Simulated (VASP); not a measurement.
These are PBE GGA with spin-orbit coupling, VASP's PBE PAW potentials (set 64) (plane waves; VASP) values and carry that method's errors.

VASP input:

**POSCAR**
```
MoS2
1
    1.5916056431    -2.7567415578     0.0000000000
    1.5916056431     2.7567415578     0.0000000000
    0.0000000000     0.0000000000    13.2912910670
Mo S
2 4
Direct
  0.3333330000   0.6666670000   0.2500000000
  0.6666670000   0.3333330000   0.7500000000
  0.3333330000   0.6666670000   0.8675317779
  0.6666670000   0.3333330000   0.3675317779
  0.6666670000   0.3333330000   0.1324682221
  0.3333330000   0.6666670000   0.6324682221
```

INCAR:
```
ALGO=Normal
EDIFF=1E-6
ENCUT=400
GGA=PE
GGA_COMPAT=.FALSE.
ISMEAR=0
LASPH=.TRUE.
LCHARG=.FALSE.
LMAXMIX=4
LREAL=.FALSE.
LSORBIT=.TRUE.
LWAVE=.FALSE.
MAGMOM=0 0 0 0 0 0 0 0 0 0 0 0 0 0 0 0 0 0
NELM=100
PREC=Accurate
SIGMA=0.05
SYSTEM=MoS2
```

KPOINTS_OPT:
```
k-points along high-symmetry lines
5
Line-mode
Reciprocal
  0.000000   0.000000   0.000000 ! GAMMA
  0.000000   0.500000   0.000000 ! M

  0.000000   0.500000   0.000000 ! M
 -0.333333   0.666667   0.000000 ! K

 -0.333333   0.666667   0.000000 ! K
  0.000000   0.000000   0.000000 ! GAMMA

  0.000000   0.000000   0.000000 ! GAMMA
  0.000000   0.000000   0.500000 ! A

  0.000000   0.000000   0.500000 ! A
  0.000000   0.500000   0.500000 ! L

  0.000000   0.500000   0.500000 ! L
 -0.333333   0.666667   0.500000 ! H

 -0.333333   0.666667   0.500000 ! H
  0.000000   0.000000   0.500000 ! A

  0.000000   0.500000   0.500000 ! L
  0.000000   0.500000   0.000000 ! M

 -0.333333   0.666667   0.500000 ! H
 -0.333333   0.666667   0.000000 ! K
```

**KPOINTS**
```
Automatic mesh
0
Gamma
7 7 2
0 0 0
```

POTCAR, in this order: Mo_sv S (PBE.64 set). Program: vasp_ncl.

The resulting files:

### OSZICAR
```
       N       E                     dE             d eps       ncg     rms          rms(c)
DAV:   1     0.414441617456E+03    0.41444E+03   -0.25783E+04  2304   0.129E+03
DAV:   2    -0.190698885389E+02   -0.43351E+03   -0.42150E+03  2454   0.363E+02
DAV:   3    -0.460576231827E+02   -0.26988E+02   -0.26720E+02  2482   0.799E+01
DAV:   4    -0.468870832634E+02   -0.82946E+00   -0.82602E+00  2516   0.134E+01
DAV:   5    -0.469121771234E+02   -0.25094E-01   -0.25065E-01  2580   0.223E+00    0.336E+01
DAV:   6    -0.446767929709E+02    0.22354E+01   -0.23691E+01  2300   0.257E+01    0.133E+01
DAV:   7    -0.442015277404E+02    0.47527E+00   -0.97809E+00  2298   0.161E+01    0.807E+00
DAV:   8    -0.438864329227E+02    0.31509E+00   -0.14567E+00  2540   0.672E+00    0.264E+00
DAV:   9    -0.438971786438E+02   -0.10746E-01   -0.16340E-01  2684   0.188E+00    0.123E+00
DAV:  10    -0.438891303326E+02    0.80483E-02   -0.47887E-02  2510   0.123E+00    0.379E-01
DAV:  11    -0.438896415134E+02   -0.51118E-03   -0.24563E-03  2516   0.270E-01    0.223E-01
DAV:  12    -0.438895099489E+02    0.13156E-03   -0.85472E-04  2520   0.163E-01    0.527E-02
DAV:  13    -0.438895048611E+02    0.50878E-05   -0.82296E-05  2510   0.492E-02    0.211E-02
DAV:  14    -0.438895228840E+02   -0.18023E-04   -0.35106E-05  2288   0.299E-02    0.798E-03
DAV:  15    -0.438895246000E+02   -0.17160E-05   -0.22702E-06  2050   0.819E-03    0.567E-03
DAV:  16    -0.438895251219E+02   -0.52191E-06   -0.75442E-07  1600   0.427E-03
   1 F= -.43889525E+02 E0= -.43889525E+02  d E =-.276898E-15  mag=     0.0000    -0.0000     0.0000
       N       E                     dE             ncg
       N       E                     dE             ncg
       N       E                     dE             ncg
```

**OUTCAR**
```
------------------------ aborting loop because EDIFF is reached ----------------------------------------
  FORCE on cell =-STRESS in cart. coord.  units (eV):
  Direction    XX          YY          ZZ          XY          YZ          ZX
  --------------------------------------------------------------------------------------
  Total       -0.0269546     -0.0269546      0.1195315      0.0000000      0.0000000     -0.0000000
  in kB       -0.3702667     -0.3702667      1.6419661      0.0000000      0.0000000     -0.0000000
  external PRESSURE =       0.3004776 kB  Pullay stress =       0.0000000 kB
  volume of cell :      116.63
      direct lattice vectors                 reciprocal lattice vectors
     1.591605643 -2.756741558  0.000000000     0.314148170 -0.181373549  0.000000000
     1.591605643  2.756741558  0.000000000     0.314148170  0.181373549  0.000000000
     0.000000000  0.000000000 13.291291067     0.000000000  0.000000000  0.075237236
 POSITION                                       TOTAL-FORCE (eV/Angst)
 -----------------------------------------------------------------------------------
      1.59161      0.91892      3.32282        -0.000000      0.000000     -0.000000
      1.59161     -0.91892      9.96847         0.000000     -0.000000     -0.000000
      1.59161      0.91892     11.53062         0.000000      0.000000     -0.010518
      1.59161     -0.91892      4.88497        -0.000000     -0.000000     -0.010518
      1.59161     -0.91892      1.76067        -0.000000     -0.000000      0.010518
      1.59161      0.91892      8.40632         0.000000      0.000000      0.010518
 -----------------------------------------------------------------------------------
    total drift:                               -0.000235     -0.000000      0.000000
  FREE ENERGIE OF THE ION-ELECTRON SYSTEM (eV)
  ---------------------------------------------------
  free  energy   TOTEN  =       -43.8895251219 eV

  energy  without entropy=      -43.8895251219  energy(sigma->0) =      -43.88952512

 Ion:    1  E_soc:     -0.1916898

 Ion:    2  E_soc:     -0.1916898

 Ion:    3  E_soc:     -0.0022521

 Ion:    4  E_soc:     -0.0022521

 Ion:    5  E_soc:     -0.0022521

 Ion:    6  E_soc:     -0.0022521
```
(Selected blocks of OUTCAR.)

File OUTCAR:
```
 val. band max:        6.2295069811   @ k =   0.0000   0.0000   0.0000

 cond. band min:       7.5521766686   @ k =   0.1429   0.1429   0.0000


 Fermi energy:         6.4925175265

 k-point     1 :       0.0000    0.0000    0.0000
  band No.  band energies     occupation
      1     -55.0669      1.00000
      2     -55.0669      1.00000
      3     -55.0669      1.00000
      4     -55.0669      1.00000
      5     -30.7138      1.00000
      6     -30.7138      1.00000
      7     -30.7136      1.00000
      8     -30.7136      1.00000
      9     -28.3493      1.00000
     10     -28.3493      1.00000
     11     -28.3491      1.00000
     12     -28.3491      1.00000
     13     -28.2025      1.00000
     14     -28.2025      1.00000
     15     -28.2024      1.00000
     16     -28.2024      1.00000
     17      -8.3335      1.00000
     18      -8.3335      1.00000
     19      -8.2336      1.00000
     20      -8.2336      1.00000
     21      -7.0695      1.00000
     22      -7.0695      1.00000
     23      -6.8983      1.00000
     24      -6.8983      1.00000
     25      -0.0924      1.00000
     26      -0.0924      1.00000
     27       0.4300      1.00000
     28       0.4300      1.00000
     29       3.1521      1.00000
     30       3.1521      1.00000
     31       3.1558      1.00000
     32       3.1558      1.00000
     33       3.2104      1.00000
     34       3.2104      1.00000
     35       3.2207      1.00000
     36       3.2207      1.00000
     37       3.3934      1.00000
     38       3.3934      1.00000
     39       4.2411      1.00000
     40       4.2411      1.00000
     41       4.2568      1.00000
     42       4.2568      1.00000
     43       4.3263      1.00000
     44       4.3263      1.00000
     45       4.3406      1.00000
     46       4.3406      1.00000
     47       4.7604      1.00000
     48       4.7604      1.00000
     49       5.4601      1.00000
     50       5.4601      1.00000
     51       6.2295      1.00000
...
```

The band edges printed above are those of the 7×7×2 mesh, which misses K. On the band path the conduction band minimum lies lower, at 7.46 eV on the line H–K, which makes the indirect gap 1.23 eV. The path is coarsely sampled too, so even this gap can be somewhat too large. Without a dispersion term in the relaxation, distances and binding between the weakly bound layers, chains or molecules are unreliable, and so is what depends on them.

The compound is MoS2 in the 2H layered structure. It was relaxed first, which changed the volume by +10 %.
